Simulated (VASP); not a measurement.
Data:

```
CELL_PARAMETERS angstrom
      0.00000     2.00204     2.00204
      2.00204     0.00000     2.00204
      2.00204     2.00204     0.00000
ATOMIC_POSITIONS crystal
  Li 0.00000 0.00000 0.00000
  F  0.50000 0.50000 0.50000
```

All values below come from PBEsol GGA, VASP's PBE PAW potentials (set 64) (plane waves; VASP). Run with 600 eV cut-off, 10×10×10 Γ-centred mesh, Gaussian smearing of 0.050 eV, potentials Li_sv F.

Stress in GPa, positive for a compressed cell; the cube axes lie along x, y and z, and the ions stay on their sites.

| strain | σxx | σyy | σzz |
|---|---|---|---|
| none | -0.34 | -0.34 | -0.34 |
| εxx = -0.5 % | 0.34 | -0.11 | -0.11 |
| εxx = +1.0 %, εyy = +1.0 %, εzz = +1.0 % | -2.41 | -2.41 | -2.41 |
| εzz = -0.5 % | -0.09 | -0.09 | 0.37 |

### Question
Fit C11 and C12 to these rows, and predict the stress for εxx = -2.0 %, εyy = -2.0 %, εzz = -2.0 %.

### Answer
Least squares on Δσ_i = −C11 ε_i − C12 (ε_j + ε_k) over all components shown gives C11 = 130 GPa and C12 = 39 GPa, and so σxx, σyy, σzz = 3.83, 3.83, 3.83 GPa. The run gave 4.79, 4.79, 4.79 GPa; the difference holds the non-linear terms and numerical noise.

Left out are shears, moved atoms, failed runs and, from the fit, strains over 2.5 %.

The compound is LiF in the rock salt structure.
